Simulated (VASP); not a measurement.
A convergence study with VASP on CaO (space group no. 225 when undisturbed): one setting is varied, all else stays as given below, so the limit is that of these other settings. One atom is moved off its site, so that forces are finite.

```xyz
2
Lattice="0.0000 2.4122 2.4122 2.4122 0.0000 2.4122 2.4122 2.4122 0.0000" Properties=species:S:1:pos:R:3 pbc="T T T"
Ca     0.0000     0.0000     0.0500
O      2.4122     2.4122     2.4122
```

All values below come from PBE GGA, VASP's PBE PAW potentials (set 64) (plane waves; VASP). The tightest run used: 960 eV cut-off, 9×9×9 Γ-centred mesh, Fermi-Dirac smearing of 0.020 eV, potentials Ca_sv O.

Gaps are read on the run's mesh, which can miss a band edge.

### Question
The settings run are ENCUT = 140; ENCUT = 160; ENCUT = 180; ENCUT = 200; ENCUT = 220; ENCUT = 240; ENCUT = 280; ENCUT = 320; ENCUT = 360; ENCUT = 440; ENCUT = 480; ENCUT = 540; ENCUT = 600; ENCUT = 700; ENCUT = 800; ENCUT = 960. From which on does the energy per atom stay within 0.01 eV/atom of the tightest run?

### Answer
From ENCUT = 440 on: it is off by 0.0009 there and by no more than 0.01 in any finer run, while ENCUT = 360 is off by 0.0204.
| setting | E (eV/atom) | pressure (GPa) | gap on the mesh (eV) | plane waves | difference judged (eV/atom) |
|---|---|---|---|---|---|
| ENCUT = 140 | -7.8323 | -271.56 | 4.158 | 113 | 1.4288 |
| ENCUT = 160 | -7.1583 | -197.59 | 3.860 | 138 | 0.7548 |
| ENCUT = 180 | -6.7719 | -152.17 | 4.147 | 169 | 0.3684 |
| ENCUT = 200 | -6.5468 | -117.26 | 3.683 | 190 | 0.1434 |
| ENCUT = 220 | -6.5363 | -88.47 | 3.422 | 214 | 0.1328 |
| ENCUT = 240 | -6.5920 | -65.24 | 4.016 | 259 | 0.1885 |
| ENCUT = 280 | -6.4811 | -34.81 | 3.832 | 310 | 0.0776 |
| ENCUT = 320 | -6.4512 | -17.78 | 3.715 | 375 | 0.0477 |
| ENCUT = 360 | -6.4239 | -7.49 | 3.706 | 448 | 0.0204 |
| ENCUT = 440 | -6.4025 | -0.05 | 3.708 | 609 | 0.0009 |
| ENCUT = 480 | -6.4007 | 0.85 | 3.704 | 680 | 0.0028 |
| ENCUT = 540 | -6.4006 | 1.07 | 3.704 | 821 | 0.0029 |
| ENCUT = 600 | -6.4016 | 0.97 | 3.705 | 954 | 0.0019 |
| ENCUT = 700 | -6.4029 | 0.96 | 3.707 | 1243 | 0.0006 |
| ENCUT = 800 | -6.4034 | 1.10 | 3.707 | 1459 | 0.0001 |
| ENCUT = 960 | -6.4035 | 1.19 | 3.707 | 1917 | 0.0000 |

Left out are rungs that failed or repeat a setting and relaxations that didn't move; long series are thinned to 24 rows.

The structure is a typed CaO crystal (space group no. 225). The cell was not relaxed at this level, it is distorted from the ideal structure.
